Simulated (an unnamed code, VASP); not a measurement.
# Ga2AsP: VASP beside the unnamed code, part 2 of 2

Aim: how closely do two programs agree when they are given the same cell, functional and k mesh? The cell is generated by rule, not measured, and may not be a known phase. The cell is taken from a series of runs on this material, whose earlier steps may have relaxed, scaled, displaced or heated it; both programs get it as it stands.

VASP 6.6.1 and the unnamed code.

So far: Starting point; VASP: relaxation of cell and atoms, LDA.

The structure was built from a prototype and need not be the compound's stable phase.

## Step 3: unnamed code: relaxation of cell and atoms, LDA

Level of this step: the unnamed code beside VASP: Kohn-Sham DFT, plane waves, LDA (unnamed code).

The unnamed code runs on its PAW soft_1 files.

The same cell, functional (in two slightly different forms) and mesh now go to the unnamed code, which takes its cutoff from its data sets.

Contents of input.yaml:

```yaml
crystal:
  lattice:
    - [3.8866809912, 0.0, 0.0]
    - [0.0, 3.8866809912, 0.0]
    - [0.0, 0.0, 21.9819584608]
  atoms:
    - { symbol: Ga, position: [0.0, 0.0, -0.0090485174] }
    - { symbol: As, position: [0.5, 0.0, 0.0557427219] }
    - { symbol: Ga, position: [0.5, 0.5, 0.1204222964] }
    - { symbol: As, position: [0.0, 0.5, 0.1852125964] }
    - { symbol: Ga, position: [0.0, 0.0, 0.25] }
    - { symbol: As, position: [0.5, 0.0, 0.3147874036] }
    - { symbol: Ga, position: [0.5, 0.5, 0.3795777036] }
    - { symbol: As, position: [0.0, 0.5, 0.4442572781] }
    - { symbol: Ga, position: [0.0, 0.0, 0.5090485174] }
    - { symbol: P, position: [0.5, 0.0, 0.5692648335] }
    - { symbol: Ga, position: [0.5, 0.5, 0.6295763035] }
    - { symbol: P, position: [0.0, 0.5, 0.6897837252] }
    - { symbol: Ga, position: [0.0, 0.0, 0.75] }
    - { symbol: P, position: [0.5, 0.0, 0.8102162748] }
    - { symbol: Ga, position: [0.5, 0.5, 0.8704236965] }
    - { symbol: P, position: [0.0, 0.5, 0.9307351665] }
kpoints:
  mp_grid: { grid: [8, 8, 2] }
hamiltonian:
  xc: lda
  pseudopotentials: { kind: paw, paw: { folder: soft_1 }, xc_functional: pbe }
scf:
  occupations: { method: fixed }
output:
  forces: true
  stress: true
  eigenvalues: true
relax:
  adjacent_minimum: "off"
  f_tol: 0.001
  max_steps: 60
  cell: { stress_tol: 0.01 }
```

Run with:

```
$ dft run input.yaml --threads 8 --pin off --max-ram 20480MiB --backend cpu --events-out ev --progress --plain --runs-dir out
```

Numbers of over 12 decimals in the logs are rounded to 6 here.

What it wrote:

```text
Engine: dft, aarch64-unknown-linux-gnu
Pseudopotentials: kind: paw
Pseudopotential: Ga, paw, valence charge 13, recommended cutoff 420 eV (normal), soft_1/Ga.paw
Pseudopotential: As, paw, valence charge 15, recommended cutoff 420 eV (normal), soft_1/As.paw
Pseudopotential: P, paw, valence charge 5, recommended cutoff 420 eV (normal), soft_1/P.paw
Functional definition: SPW92
  exchange = slater_x
  correlation = pw_c
Crystal: 16 atoms, lattice volume = 332.066 Å³
Basis set: ecut = 420 eV, 6561 PW (Γ)
Bands: 111, of which v1, the nominal top of the filled ones, is band 92 counted from 1 (91 counted from 0)
Symmetry: 8 space group operations
Space group: P-4m2 (ITA 115), of the structure as read, at distance tolerance 6.9e-5 Å
k-points: 30 of 128
Non-local potential: Ga, projectors of the file, l = 0: 2, l = 1: 2, l = 2: 3, l = 3: 1
Non-local potential: As, projectors of the file, l = 0: 2, l = 1: 2, l = 2: 3, l = 3: 1
Non-local potential: P, projectors of the file, l = 0: 2, l = 1: 2, l = 2: 1
PAW form: soft (Blöchl's): semilocal exchange-correlation on the pseudo side does not see the compensation charge
PAW frozen core: Ga, regenerated for the run's functional, and the local potential with it (the file was generated under x = pbe(κ = 0.804, μ = 0.219515), c = pbe(β = 0.066725))
PAW frozen core: As, regenerated for the run's functional, and the local potential with it (the file was generated under x = pbe(κ = 0.804, μ = 0.219515), c = pbe(β = 0.066725))
PAW frozen core: P, regenerated for the run's functional, and the local potential with it (the file was generated under x = pbe(κ = 0.804, μ = 0.219515), c = pbe(β = 0.066725))
PAW one-centre angular grid: Ga, 590 points (default); XC on 64 Gauss nodes
PAW one-centre angular grid: As, 590 points (default); XC on 64 Gauss nodes
PAW one-centre angular grid: P, 110 points (default); XC on 64 Gauss nodes
Initial density: superposition of atomic densities (chi_scale 0.1, normalization cell, long waves 34 % of neutral atoms (reshape's long-wave potential 1.34 eV rms, cloud 2.41 Å wide))
Initial wavefunctions: pseudopotential atomic-orbital guess
Functional: x = slater, c = lda
SCF iter   1: F=—  HF=-51662.257761 eV  |F-HF|=—  |Δ(HF+E_count)|=         —  Δρ=4.39e-2  dr2=1.43e1  ethr=3.10e-3  ⟨swp⟩=5.1  Hψ=11069  notcnv=0  defer=449
preconditioner: auto → Resta (q_TF=auto, 2.473 Å⁻¹)  ε∞=3.9  [insulator: Δε(μ)=0.066 eV  Ē_g=14.264 eV  n_scr=96 (ndim 8)  ℏωp=24.5 eV  f_vac=0.000  ε∞_Penn≈3.9]
SCF iter   2: F=—  HF=-51660.947313 eV  |F-HF|=—  |Δ(HF+E_count)|=    1.31e0  Δρ=2.55e-2  dr2=4.19e0  ethr=3.10e-3  ⟨swp⟩=3.1  Hψ=4251  notcnv=0  defer=481
SCF iter   3: F=—  HF=-51660.394952 eV  |F-HF|=—  |Δ(HF+E_count)|=   5.52e-1  Δρ=1.46e-2  dr2=7.31e-1  ethr=2.28e-3  ⟨swp⟩=2.2  Hψ=4046  notcnv=0  defer=462
SCF iter   4: F=—  HF=-51660.245728 eV  |F-HF|=—  |Δ(HF+E_count)|=   1.49e-1  Δρ=5.44e-3  dr2=1.89e-1  ethr=3.97e-4  ⟨swp⟩=2.4  Hψ=3948  notcnv=0  defer=498
SCF iter   5: F=—  HF=-51660.204909 eV  |F-HF|=—  |Δ(HF+E_count)|=   4.08e-2  Δρ=1.37e-3  dr2=3.45e-2  ethr=1.03e-4  ⟨swp⟩=2.8  Hψ=5222  notcnv=0  defer=508
SCF iter   6: F=—  HF=-51660.200807 eV  |F-HF|=—  |Δ(HF+E_count)|=   4.10e-3  Δρ=5.03e-4  dr2=1.03e-3  ethr=1.88e-5  ⟨swp⟩=3.6  Hψ=5006  notcnv=0  defer=510
SCF iter   7: F=—  HF=-51660.200939 eV  |F-HF|=—  |Δ(HF+E_count)|=   1.32e-4  Δρ=1.51e-4  dr2=2.18e-4  ethr=5.61e-7  ⟨swp⟩=2.0  Hψ=6247  notcnv=0  defer=509
SCF iter   8: F=—  HF=-51660.200897 eV  |F-HF|=—  |Δ(HF+E_count)|=   4.15e-5  Δρ=4.24e-5  dr2=1.01e-5  ethr=1.19e-7  ⟨swp⟩=2.0  Hψ=5762  notcnv=0  defer=507
SCF iter   9: F=—  HF=-51660.200768 eV  |F-HF|=—  |Δ(HF+E_count)|=   1.30e-4  Δρ=2.33e-5  dr2=1.02e-6  ethr=5.46e-9  ⟨swp⟩=2.0  Hψ=5695  notcnv=0  defer=499
SCF iter  10: F=—  HF=-51660.200768 eV  |F-HF|=—  |Δ(HF+E_count)|=   2.12e-7  Δρ=6.18e-6  dr2=1.81e-7  ethr=5.56e-10  ⟨swp⟩=2.1  Hψ=5582  notcnv=0  defer=499
SCF iter  11: F=-51660.200768 eV  HF=-51660.200768 eV  |F-HF|=5.36e-9  |Δ(HF+E_count)|=   1.61e-8  Δρ=2.30e-6  dr2=1.69e-8  ethr=5.43e-11  ⟨swp⟩=14.9  Hψ=20299  notcnv=0
SCF 1 converged in 11 iterations: F = -51660.200768 eV  dr2 = 1.69e-8
  greatest PAW one-centre occupation: 0.999 electrons in one spin orbital (limit 2), on the As atom at site 5 (counted from 0), in its partial waves of l = 2
relax step   1: F+E_penalty+E_count = -51660.20076785 eV  Δ(F+E_penalty+E_count) = +0.000e0 eV  max|allowed force component| = 6.196e-4 eV/Å  Δτ_max = 0.0000 Å  P = -0.002 GPa  Ω = 332.066 Å³  (11 SCF iters, dr2 threshold 1.00e-7 eV, accepted)
Initial density: handed on by an earlier stage of this run
Initial wavefunctions: pseudopotential atomic-orbital guess (no wavefunctions were taken with the density)
iter 1 solved again at ethr=5.45e-7 eV; its pass at ethr=3.10e-3 eV (dr2=1.00e-3 eV) is discarded
[...]
SCF 2 converged in 7 iterations: F = -51660.200768 eV  dr2 = 2.09e-12
relax step   2: F+E_penalty+E_count = -51660.20076786 eV  Δ(F+E_penalty+E_count) = -6.810e-9 eV  max|allowed force component| = 6.127e-4 eV/Å  Δτ_max = 0.0000 Å  P = -0.002 GPa  Ω = 332.066 Å³  stress off target by 2.72e-3 GPa  SCF on the basis re-selected at this cell (its energy is not comparable with the rows above)  (7 SCF iters)
basis re-selected at this cell: Δ(F+E_penalty+E_count) = -6.810e-9 eV, ΔP = -0.000 GPa vs the last step (what re-selecting the basis moved, of the pressure what is left beyond the Pulay correction that the steps carried, after the strain that the cell walked since its last selection, with what the two solves' SCF thresholds leave and, on support functions, any second-order correction that the steps lacked; it is no m [...]
SCF converged after 7 iterations
Free energy (F): -51660.200768 eV
Harris-Foulkes:  -51660.200768 eV  (|F-HF|=4.37e-11)
Internal energy: -51660.200768 eV  (E = F + TS)
E sigma→0 (E₀):  -51660.200768 eV
Fermi energy:    7.724121 eV
--- Per-component energies (eV) ---
  E_band       = -1526.153192
  E_kinetic    = 1573.533460
  E_local      = -27570.839301  (includes V_loc(G=0)·N_el)
  E_nonlocal   = -2153.536358
  E_hartree    = 15705.326486
  E_xc         = -1079.243271
  E_vxc        = -999.006534  (∫ρ·V_xc dr)
  E_paw        = -25170.638384  (= ΣΔE_a)
  E_vpaw       = -3786.955413  (= ΣTr[D̂ρ^β])
  E_aug_tail   = -0.001910  (compensation charges beyond the density's cutoff)
  E_ewald      = -12987.399664
  E_core_change = 22.598174  (= ΣΔE_core)
  E_smearing   = -0.000000  (= −TS)
  E_closure    = 0.000000  (closes the sum)
  Σ components = -51660.200768   (vs F -51660.200768, Δ=0.00e0)
--- Forces (eV/Å), atoms counted from 1 ---
  atom   1  Ga     0.00000000     0.00000000     0.00018680
  atom   2  As     0.00000000     0.00000000     0.00050791
  atom   3  Ga    -0.00000000     0.00000000     0.00005934
  atom   4  As     0.00000000     0.00000000     0.00017286
  atom   5  Ga     0.00000000     0.00000000     0.00000000
  atom   6  As    -0.00000000     0.00000000    -0.00017286
  atom   7  Ga     0.00000000     0.00000000    -0.00005934
  atom   8  As     0.00000000     0.00000000    -0.00050791
  atom   9  Ga     0.00000000     0.00000000    -0.00018680
  atom  10  P     -0.00000000     0.00000000    -0.00061273
  atom  11  Ga     0.00000000     0.00000000    -0.00020801
  atom  12  P      0.00000000     0.00000000    -0.00019514
  atom  13  Ga    -0.00000000     0.00000000     0.00000000
  atom  14  P     -0.00000000     0.00000000     0.00019514
  atom  15  Ga     0.00000000     0.00000000     0.00020801
  atom  16  P     -0.00000000     0.00000000     0.00061273
  max |Σ_I F_I| component: 5.01e-27 eV/Å
--- Stress (GPa, compression-positive) ---
       -0.001498       0.000000       0.000000
        0.000000      -0.001498       0.000000
        0.000000       0.000000      -0.002722
  P = ⅓ Tr σ = -0.0019 GPa (-0.019 kbar)
--- Band table (eV; the first three rows and the last of 30) ---
  k-point 0: bands = [... 88 lower, 7.0115, 7.6376, 7.7241, 7.7241, 8.7887, 8.8218, 8.8386, 9.0873, ... 15 higher]
  k-point 1: bands = [... 88 lower, 7.3187, 7.3187, 7.6277, 7.6277, 8.8158, 8.8185, 9.1545, 9.3095, ... 15 higher]
  k-point 2: bands = [... 88 lower, 7.1257, 7.1436, 7.2204, 7.6711, 9.0615, 9.3519, 9.5641, 9.6463, ... 15 higher]
  k-point 29: bands = [... 88 lower, 4.7048, 4.7272, 4.7636, 4.7636, 9.2699, 9.2699, 9.4058, 9.4058, ... 15 higher]
--- Relaxed structure (1 steps of the walk, 1 accepted, 1 SCFs on fresh bases) ---
  F+E_penalty+E_count = -51660.20076786 eV   max|allowed force component| = 6.127e-4 eV/Å   (the final SCF, on the basis selected at the relaxed cell)
  cell:  # Å, volume = 332.0658 Å³
    - [3.8866809912, 0.0, 0.0]
    - [0.0, 3.8866809912, 0.0]
    - [0.0, 0.0, 21.9819584608]
  atoms:
    - { symbol: Ga, position: [0.0, 0.0, -0.0090485174] }
    - { symbol: As, position: [0.500000, 0.0, 0.055743] }
    - { symbol: Ga, position: [0.500000, 0.500000, 0.120422] }
    - { symbol: As, position: [0.0, 0.500000, 0.1852125964] }
    - { symbol: Ga, position: [0.0, 0.0, 0.250000] }
    - { symbol: As, position: [0.500000, 0.0, 0.3147874036] }
    - { symbol: Ga, position: [0.500000, 0.500000, 0.379578] }
    - { symbol: As, position: [0.0, 0.500000, 0.444257] }
    - { symbol: Ga, position: [0.0, 0.0, 0.5090485174] }
    - { symbol: P, position: [0.500000, 0.0, 0.569265] }
    - { symbol: Ga, position: [0.500000, 0.500000, 0.629576] }
    - { symbol: P, position: [0.0, 0.500000, 0.689784] }
    - { symbol: Ga, position: [0.0, 0.0, 0.750000] }
    - { symbol: P, position: [0.500000, 0.0, 0.810216] }
    - { symbol: Ga, position: [0.500000, 0.500000, 0.870424] }
    - { symbol: P, position: [0.0, 0.500000, 0.930735] }
```

It took 46 s on 8 threads of Arm Neoverse V2, shared host; peak memory 2 GiB.

The column dr2 measures how far the density is from self-consistency, as an energy; F and HF (Harris–Foulkes) agree once it is small.

## Step 4: Differences

Known differences besides the potentials themselves: the two LDA forms differ slightly; fixed occupations in the unnamed code, narrow Gaussian smearing in VASP; the data sets hold 184 valence electrons in the unnamed code (on its PAW soft_1 files) and 144 in VASP; the cutoff is 420 eV in the unnamed code and 500 eV in VASP; VASP's log shows a relativistic correction to its local exchange, the unnamed code's none; the unnamed code adds a Pulay correction to the stress that steers its cell, VASP none. Total energies have different zeros and are not compared.

Both answers:

| quantity | unnamed code | VASP | difference |
| --- | --- | --- | --- |
| volume (Å³) | 332.07 | 332.92 | -0.26 % |
| edge a after relaxation, in the typed setting (Å) | 3.887 | 3.890 | -0.08 % |
| edge c after relaxation, in the typed setting (Å) | 21.982 | 22.003 | -0.10 % |

## Step 5: Summary of results

| Item | Value |
| --- | --- |
| difference in volume (relaxation of cell and atoms, LDA) | -0.26 % |

The difference in volume is -0.26 % (relaxation of cell and atoms, LDA), within the 1.2 % picked in this series as the mark of a large difference, as far as the stopping tolerances let one tell. The data sets hold unlike numbers of valence electrons (184 in the unnamed code and 144 in VASP), so part of the differences may come from the potentials. VASP runs on this material, other cells and data sets included, that failed, so that no pair exists: relaxation of cell and atoms, LDA (timeout). Such differences can come from data sets, numerical settings and the points named under the comparisons, not from the functional's error against experiment.

[Lines on the potential files, build, host, timing and source positions are cut from VASP's logs without a mark.]

[Logs are printed without paths, hosts, clocks, repeated set-up lines and the standing remarks that a program may print on its own settings, such as how far it seeks lower states.]

[Hosts, paths, dates, database ids (printed as entryN), source tags and the programs' standing remarks are cut or masked in the printed files.]

[VASP runs that did not converge can be left out without a line of their own.]
